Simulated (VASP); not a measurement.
All values below come from LDA (Ceperley-Alder, Perdew-Zunger), VASP's LDA PAW potentials (set 64) (plane waves; VASP).

A VASP calculation is set up with these files.

**INCAR**
```
SYSTEM  =  InP
NELM  =  100   ! most electronic steps
EDIFF  =  1E-8   ! SCF stop (eV)
LREAL  =  .FALSE.   ! projection in real space or not
SIGMA  =  0.01   ! width (eV)
LWAVE  =  .FALSE.
LMAXMIX  =  4   ! l cut-off of mixed one-centre charges
LCHARG  =  .FALSE.
LASPH  =  .TRUE.
ALGO  =  Normal
ISMEAR  =  0   ! Gaussian
ENCUT  =  400
PREC  =  Accurate
LEPSILON  =  .TRUE.
```

### POSCAR
```
InP
1.0
  0.0000000000   2.9331732160   2.9331732160
  2.9331732160   0.0000000000   2.9331732160
  2.9331732160   2.9331732160   0.0000000000
In P
1 1
Cartesian
  0.0000000000   0.0000000000   0.0000000000
  1.4665866080   1.4665866080   1.4665866080
```

**KPOINTS**
```
Automatic mesh
0
G
8 8 8
```

POTCAR, in this order: In_d P (LDA.64 set). Program: vasp_std.

The run wrote:

**OUTCAR**
```


 HEAD OF MICROSCOPIC STATIC DIELECTRIC TENSOR (INDEPENDENT PARTICLE, excluding Hartree and local field effects)
 ------------------------------------------------------
          23.242358    -0.000000     0.000000
          -0.000000    23.242358    -0.000000
          -0.000000     0.000000    23.242358
 ------------------------------------------------------

 MACROSCOPIC STATIC DIELECTRIC TENSOR (including local field effects in DFT)
 ------------------------------------------------------
          22.607263    -0.000000    -0.000000
          -0.000000    22.607263    -0.000000
          -0.000000    -0.000000    22.607263
 ------------------------------------------------------

 PIEZOELECTRIC TENSOR (including local field effects)  for field in x, y, z        (e  Angst)
          XX          YY          ZZ          XY          YZ          ZX
  --------------------------------------------------------------------------------
  x     0.00000     0.00000     0.00000     0.00000    -2.88968     0.00000
  y     0.00000     0.00000    -0.00000     0.00000     0.00000    -2.88968
  z    -0.00000     0.00000     0.00000    -2.88968     0.00000     0.00000

 PIEZOELECTRIC TENSOR (including local field effects)  for field in x, y, z        (C/m^2)
          XX          YY          ZZ          XY          YZ          ZX
  --------------------------------------------------------------------------------
  x     0.00000     0.00000     0.00000     0.00000    -0.91731     0.00000
  y     0.00000     0.00000    -0.00000     0.00000     0.00000    -0.91731
  z    -0.00000     0.00000     0.00000    -0.91731     0.00000     0.00000

 BORN EFFECTIVE CHARGES (including local field effects) (in |e|, cummulative output)
 ---------------------------------------------------------------------------------
 ion    1
    1     2.64972     0.00000    -0.00000
    2     0.00000     2.64972     0.00000
    3    -0.00000     0.00000     2.64972
 ion    2
    1    -2.64972    -0.00000     0.00000
    2    -0.00000    -2.64972    -0.00000
    3     0.00000    -0.00000    -2.64972
```
(Selected blocks of OUTCAR.)

### OUTCAR
```
 val. band max:        4.9793116806   @ k =   0.0000   0.0000   0.0000

 cond. band min:       5.4747589815   @ k =   0.0000   0.0000   0.0000


 Fermi energy:         5.0526172967

 k-point     1 :       0.0000    0.0000    0.0000
  band No.  band energies     occupation
      1      -9.2021      2.00000
      2      -9.2021      2.00000
      3      -9.2021      2.00000
      4      -9.0485      2.00000
      5      -9.0485      2.00000
      6      -6.5473      2.00000
      7       4.9793      2.00000
      8       4.9793      2.00000
      9       4.9793      2.00000
     10       5.4748      0.00000
     11       8.9422      0.00000
     12       8.9422      0.00000
     13       8.9422      0.00000

 k-point     2 :       0.1250    0.0000    0.0000
  band No.  band energies     occupation
      1      -9.2207      2.00000
      2      -9.1945      2.00000
      3      -9.1945      2.00000
      4      -9.0484      2.00000
      5      -9.0484      2.00000
      6      -6.3682      2.00000
      7       3.3742      2.00000
      8       4.7888      2.00000
      9       4.7888      2.00000
     10       6.4694      0.00000
     11       9.0832      0.00000
     12       9.2229      0.00000
     13       9.2229      0.00000

 k-point     3 :       0.2500    0.0000    0.0000
  band No.  band energies     occupation
      1      -9.2635      2.00000
      2      -9.1786      2.00000
      3      -9.1786      2.00000
      4      -9.0459      2.00000
      5      -9.0459      2.00000
      6      -5.8667      2.00000
      7       1.4698      2.00000
      8       4.4114      2.00000
      9       4.4114      2.00000
     10       6.5968      0.00000
     11       9.6525      0.00000
     12       9.6525      0.00000
     13      10.1373      0.00000

 k-point     4 :       0.3750    0.0000    0.0000
  band No.  band energies     occupation
      1      -9.3037      2.00000
      2      -9.1666      2.00000
      3      -9.1666      2.00000
...
```

The dielectric constant is not converged in the k-mesh and comes out far too large: on this Γ-centred 8×8×8 mesh, the Γ point with its small gap weighs too much. The piezoelectric tensor may be off for the same reason. Unless said otherwise, spin-orbit coupling is left out, though it shifts the bands of the heavy elements here.

The compound is InP in the zinc blende structure. This cell is one point of a volume scan, at 1.02 of the reference volume.
